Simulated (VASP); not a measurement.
Relaxed, unreconstructed slabs of AlN (wurtzite). Calculation: PBEsol GGA, VASP's PBE PAW potentials (set 64) (plane waves; VASP 6.6.1).

Slab and bulk use different k-meshes, so the surface energy is good to a few per cent at best.

Q: Order the faces (100) [16 atoms], (110) [24 atoms] by surface energy, lowest first.

A: (100) [16 atoms] (2.33 J/m²), (110) [24 atoms] (2.43 J/m²). The two lie within a few per cent of each other, about the uncertainty of the values, so the order is tentative.

Runs of the series that failed, ran out of time, didn't relax or are held back are left out, and each face is given by its thickest slab.

The cell is a thin slab with vacuum, built from AlN (wurtzite).
